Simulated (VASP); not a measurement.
# CsMnICl (P1) in VASP: single point with PBE

Aim: the single point of CsMnICl with PBE.

Everything below comes from runs of VASP 6.6.1. Logs are shortened: lines on timing, memory, paths and dates and some standing lists are left out, and cuts for length are marked.

## (1) Starting point

The typed cell holds 8 atoms: a = 4.751 Å, b = 7.990 Å, c = 7.417 Å, α = 90.11°, β = 89.69°, γ = 73.63°.

The cell was built by a generator and needn't be a form met in nature.

## (2) Single point, PBE

Input file INCAR:

```
SYSTEM = CsMnICl
PREC = Accurate
ENCUT = 520
EDIFF = 1E-6
ISMEAR = -1
SIGMA = 0.1
LREAL = .False.
LASPH = .True.
NELM = 100
ALGO = Fast
ISIF = 2
LWAVE = .False.
LCHARG = .True.
GGA = PE
LELF = .True.
LVHAR = .True.
NBANDS = 46
```

Input file KPOINTS:

```
Automatic mesh
0
Gamma
  4 3 3
  0 0 0
```

Input file POSCAR:

```
CsMnICl
1.0
    4.7513060000      0.0381890000     -0.0127320000
    2.3137540000     -7.6479120000      0.0079300000
    0.0201300000      0.0139450000     -7.4171970000
Cs I Mn Cl
2 2 2 2
Direct
    0.3923760000      0.1814100000      0.2564830000
    0.5999480000      0.8169380000      0.7625080000
    0.2986740000      0.4275490000      0.7476330000
    0.7020020000      0.5597510000      0.2578010000
    0.8568840000      0.2312760000      0.7654570000
    0.1229920000      0.7792720000      0.2648030000
    0.0198450000      0.0051010000      0.5325620000
    0.0166240000      0.0073000000      0.0127270000
```

Potentials or basis: VASP PAW PBE potentials, release 64 (Cs_sv, I, Mn_pv, Cl).

Command:

```sh
cat potpaw_PBE.64/Cs_sv/POTCAR potpaw_PBE.64/I/POTCAR potpaw_PBE.64/Mn_pv/POTCAR potpaw_PBE.64/Cl/POTCAR > POTCAR
mpirun -np 1 vasp_std > vasp.out
```

OUTCAR:

```text
SYSTEM = CsMnICl
   PREC = Accurate
   ENCUT = 520
   EDIFF = 1E-6
   ISMEAR = -1
   LREAL = .False.
   LASPH = .True.
   NELM = 100
   ISIF = 2
   GGA = PE

 ion  position               nearest neighbor table
   1  0.392  0.181  0.256-
   2  0.600  0.817  0.763-
   3  0.299  0.428  0.748-   5 2.68   5 2.96
   4  0.702  0.560  0.258-   6 2.82   6 3.01
   5  0.857  0.231  0.765-   7 2.46   8 2.53   3 2.68   3 2.96
   6  0.123  0.779  0.265-   8 2.56   7 2.63   4 2.82   4 3.01
   7  0.020  0.005  0.533-   5 2.46   6 2.63
   8  0.017  0.007  0.013-   5 2.53   6 2.56

  LATTYP: Found a triclinic cell.
 ALAT       =     4.7514765294
 B/A-ratio  =     2.1853805674
 C/A-ratio  =     1.5610384223
 COS(alpha) =     0.0009311917
 COS(beta)  =     0.0054085353
 COS(gamma) =     0.6744802690

  Lattice vectors:

 A1 = (   4.7513060000,   0.0381890000,  -0.0127320000)
 A2 = (   7.0650600000,  -7.6097230000,  -0.0048020000)
 A3 = (   0.0201300000,   0.0139450000,  -7.4171970000)

Analysis of symmetry for initial positions (statically):
=====================================================================
 Subroutine PRICEL returns:
 Original cell was already a primitive cell.

 Routine SETGRP: Setting up the symmetry group for a
 triclinic supercell.

 Subroutine GETGRP returns: Found  1 space group operations
 (whereof  1 operations were pure point group operations)
 out of a pool of  2 trial point group operations.

The static configuration has the point symmetry C_1 .

Analysis of symmetry for dynamics (positions and initial velocities):
=====================================================================
 Subroutine PRICEL returns:
 Original cell was already a primitive cell.

 Routine SETGRP: Setting up the symmetry group for a
 triclinic supercell.

 Subroutine GETGRP returns: Found  1 space group operations
 (whereof  1 operations were pure point group operations)
 out of a pool of  2 trial point group operations.

The dynamic configuration has the point symmetry C_1 .

 Subroutine INISYM returns: Found  1 space group operations
 (whereof  1 operations are pure point group operations),
 and found     1 'primitive' translations

----------------------------------------------------------------------------------------

                                     Primitive cell

  volume of cell :     270.1754

  direct lattice vectors                    reciprocal lattice vectors
     4.751306000  0.038189000 -0.012732000     0.209959742  0.063520692  0.000689248
     2.313754000 -7.647912000  0.007930000     0.001047756 -0.130437912 -0.000242391
     0.020130000  0.013945000 -7.417197000    -0.000359286 -0.000248493 -0.134823262

  length of vectors
     4.751476529  7.990248958  7.417237425     0.219359173  0.130442345  0.134823970

  position of ions in fractional coordinates (direct lattice)
     0.392376000  0.181410000  0.256483000
     0.599948000  0.816938000  0.762508000
     0.298674000  0.427549000  0.747633000
     0.702002000  0.559751000  0.257801000
     0.856884000  0.231276000  0.765457000
     0.122992000  0.779272000  0.264803000
     0.019845000  0.005101000  0.532562000
     0.016624000  0.007300000  0.012727000

  ion indices of the primitive-cell ions
   primitive index   ion index
                 1           1
                 2           2
                 3           3
                 4           4
                 5           5
                 6           6
                 7           7
                 8           8

----------------------------------------------------------------------------------------

 KPOINTS: Automatic mesh

Automatic generation of k-mesh.
 Grid dimensions read from file:
 generate k-points for:    4    3    3

 Generating k-lattice:

  Cartesian coordinates                     Fractional coordinates (reciprocal lattice)
     0.052489936  0.015880173  0.000172312     0.250000000 -0.000000000  0.000000000
     0.000349252 -0.043479304 -0.000080797    -0.000000000  0.333333333  0.000000000
    -0.000119762 -0.000082831 -0.044941087     0.000000000  0.000000000  0.333333333

  Length of vectors
     0.054839793  0.043480782  0.044941323

  Shift w.r.t. Gamma in fractional coordinates (k-lattice)
     0.000000000  0.000000000  0.000000000

 Subroutine IBZKPT returns following result:
 ===========================================

 Found     19 irreducible k-points:

 Following reciprocal coordinates:
            Coordinates               Weight
  0.000000  0.000000  0.000000      1.000000
  0.250000  0.000000  0.000000      2.000000
  0.500000  0.000000  0.000000      1.000000
 -0.000000  0.333333  0.000000      2.000000
  0.250000  0.333333  0.000000      2.000000
  0.500000  0.333333  0.000000      2.000000
[... 11 lines left out ...]
  0.500000 -0.333333  0.333333      2.000000
 -0.250000 -0.333333  0.333333      2.000000
   k-points           NKPTS =     19   k-points in BZ     NKDIM =     19   number of bands    NBANDS=     46
   number of dos      NEDOS =    301   number of ions     NIONS =      8
   total plane-waves  NPLWV = 120960
   dimension x,y,z NGX =    36 NGY =   60 NGZ =   56
   dimension x,y,z NGXF=    72 NGYF=  120 NGZF=  112
   ions per type =               2   2   2   2
   NGX,Y,Z   is equivalent  to a cutoff of  12.60, 12.48, 12.55 a.u.
   NGXF,Y,Z  is equivalent  to a cutoff of  25.19, 24.97, 25.10 a.u.
 SYSTEM =  CsMnICl
   PREC   = accura    normal or accurate (medium, high low for compatibility)
   ISTART =      0    job   : 0-new  1-cont  2-samecut
   ICHARG =      2    charge: 1-file 2-atom 10-const
   ISPIN  =      1    spin polarized calculation?
   LNONCOLLINEAR =      F non collinear calculations
   LSORBIT =      F    spin-orbit coupling
   LASPH  =      T    aspherical Exc in radial PAW
   ENCUT  =  520.0 eV  38.22 Ry    6.18 a.u.   8.83 14.86 13.79*2*pi/ulx,y,z
   NELM   =    100;   NELMIN=  2; NELMDL= -5     # of ELM steps
   EDIFF  = 0.1E-05   stopping-criterion for ELM
   LREAL  =      F    real-space projection
   EDIFFG = 0.1E-04   stopping-criterion for IOM
   NSW    =      0    number of steps for IOM
   IBRION =     -1    ionic relax: 0-MD 1-quasi-New 2-CG
   NFREE  =      0    steps in history (QN), initial steepest desc. (CG)
   ISIF   =      2    stress and relaxation
   ISYM   =      2    0-nonsym 1-usesym 2-fastsym
   POTIM  = 0.5000    time-step for ionic-motion
   TEBEG  =    0.0;   TEEND  =   0.0 temperature during run
   PSTRESS=    0.0 pullay stress
   NELECT =      72.0000    total number of electrons
   NUPDOWN=      -1.0000    fix difference up-down
   EMIN   =  10.00;   EMAX   =-10.00  energy-range for DOS
   EFERMI =   0.00;   METHOD = LEGACY
   ISMEAR =    -1;   SIGMA  =   0.10  broadening in eV -4-tet -1-fermi 0-gaus
   EFERMI_NEDOS =   21; number of points for ismear=-14 and -15
   IALGO  =     68    algorithm
   IMIX   =      4    mixing-type and parameters
     AMIX     =   0.40;   BMIX     =  1.00
     AMIX_MAG =   1.60;   BMIX_MAG =  1.00
  volume/ion in A,a.u.               =      33.77       227.90
  Fermi-wavevector in a.u.,A,eV,Ry     =   1.053506  1.990838 15.100768  1.109875
  Thomas-Fermi vector in A             =   2.188630
   LORBIT       =      0    0 simple, 1 ext, 2 COOP (PROOUT), +10 PAW based schemes
   GGA     = PE    functional components
   LHFCALC =     F    Hartree Fock is set to
   AEXX    =    0.0000 exact exchange contribution
   IVDW    =     0    specifies the selected vdW correction
   LEPSILON=     F    determine dielectric tensor
   LRPA    =     F    only Hartree local field effects (RPA)
 non-spin polarized calculation
 RMM-DIIS sequential band-by-band and
  energy-cutoff  :      520.00
  volume of cell :      270.18
 maximum number of plane-waves:      7303
   NGX = 17   NGY = 29   NGZ = 27

 number of electron      72.0000003 magnetization

 Free energy of the ion-electron system (eV)
  ---------------------------------------------------
  ext. energy  EPLUGINS =         0.00000000
  ---------------------------------------------------
  free energy    TOTEN  =       -27.44912962 eV

  energy without entropy =      -26.71943742  energy(sigma->0) =      -27.08428352

 E-fermi :   3.7748     XC(G=0):  -8.4164

 val. band max:        3.7741263370   @ k =   0.0000  -0.3333   0.3333
 cond. band min:       3.7755420670   @ k =  -0.0000   0.3333   0.3333
 fundamental gap:      0.0014157300
 Fermi energy:         3.7748464089

 k-point     1 :       0.0000    0.0000    0.0000
  band No.  band energies     occupation
      1     -43.6674      2.00000
      2     -43.6333      2.00000
      3     -43.6052      2.00000
      4     -43.5790      2.00000
      5     -43.5734      2.00000
      6     -43.5391      2.00000
[... 38 lines left out ...]
     45       7.3972      0.00000
     46       7.4608      0.00000

 k-point     2 :       0.2500    0.0000    0.0000
  band No.  band energies     occupation
      1     -43.6675      2.00000
      2     -43.6333      2.00000
      3     -43.6052      2.00000
      4     -43.5790      2.00000
      5     -43.5735      2.00000
      6     -43.5391      2.00000
[... 38 lines left out ...]
     45       7.2663      0.00000
     46       7.6462      0.00000

 k-point     3 :       0.5000    0.0000    0.0000
  band No.  band energies     occupation
      1     -43.6675      2.00000
      2     -43.6333      2.00000
      3     -43.6052      2.00000
      4     -43.5790      2.00000
      5     -43.5736      2.00000
      6     -43.5392      2.00000
[... 773 lines left out ...]
     45       7.5402      0.00000
     46       7.8783      0.00000

 k-point    19 :      -0.2500   -0.3333    0.3333
  band No.  band energies     occupation
      1     -43.6675      2.00000
      2     -43.6333      2.00000
      3     -43.6052      2.00000
      4     -43.5790      2.00000
      5     -43.5735      2.00000
      6     -43.5391      2.00000
[... 38 lines left out ...]
     45       7.2326      0.00000
     46       7.4875      0.00000

------------------------ aborting loop because EDIFF is reached ----------------------------------------

  FORCE on cell =-STRESS in cart. coord.  units (eV):
  Direction    XX          YY          ZZ          XY          YZ          ZX
  --------------------------------------------------------------------------------------
  -------------------------------------------------------------------------------------
  Total       -2.9058602     -4.7933458     -2.0840500     -0.9100036      0.3120773     -0.0930182
  in kB      -17.2321504    -28.4252000    -12.3587031     -5.3964464      1.8506615     -0.5516109
  external PRESSURE =     -19.3386845 kB  Pullay stress =       0.0000000 kB

 VOLUME and BASIS-vectors are now :
 -----------------------------------------------------------------------------
  energy-cutoff  :      520.00
  volume of cell :      270.18
      direct lattice vectors                 reciprocal lattice vectors
     4.751306000  0.038189000 -0.012732000     0.209959742  0.063520692  0.000689248
     2.313754000 -7.647912000  0.007930000     0.001047756 -0.130437912 -0.000242391
     0.020130000  0.013945000 -7.417197000    -0.000359286 -0.000248493 -0.134823262

 POSITION                                       TOTAL-FORCE (eV/Angst)
 -----------------------------------------------------------------------------------
      2.28920     -1.36885     -1.90594         0.425748     -0.431560     -0.189955
      4.75608     -6.21433     -5.65683         0.088836      0.455458     -0.090712
      2.42338     -3.24803     -5.54575        -0.164031      1.129045     -0.128347
      4.63574     -4.25052     -1.91666         0.052292     -1.512008     -0.012889
      4.62184     -1.72538     -5.68662         0.307880      0.158339      0.049600
      2.39275     -5.95141     -1.95948         0.053370      0.066692      0.010376
      0.11681     -0.03083     -3.95033        -0.330974     -0.035345      0.372582
      0.09613     -0.05502     -0.09455        -0.433122      0.169378     -0.010654
 -----------------------------------------------------------------------------------
    total drift:                                0.000708      0.000698     -0.002191

  FREE ENERGIE OF THE ION-ELECTRON SYSTEM (eV)
  ---------------------------------------------------
  free  energy   TOTEN  =       -27.4491296161 eV

  energy  without entropy=      -26.7194374199  energy(sigma->0) =      -27.08428352
```

Wall time 5.2 min (1 thread of Intel Xeon Platinum 8488C (Sapphire Rapids), shared host); peak memory 0.49 GiB.

What came out:

```yaml
Free_energy: -27.4491 eV
Pressure: -1.9 GPa
Largest_force: 1.513 eV/Å
Band_gap_on_the_k_mesh: none (metal or under the smearing width)
```

Forces in eV/Å, atoms in the order of the input:
```
Cs   0.426 -0.432 -0.190
Cs   0.089  0.455 -0.091
I   -0.164  1.129 -0.128
I    0.052 -1.512 -0.013
Mn   0.308  0.158  0.050
Mn   0.053  0.067  0.010
Cl  -0.331 -0.035  0.373
Cl  -0.433  0.169 -0.011
```

Stress tensor (GPa, compression positive):
```
-1.72 -0.54 -0.06
-0.54 -2.84  0.19
-0.06  0.19 -1.24
```

Caveat: the run has no spin polarisation; semilocal functionals often make such compounds metallic where correlation or magnetic order opens a gap, which also shifts bond lengths; forces of over 1 eV/Å show positions far from the minimum, so gaps and moduli don't describe the material at rest.
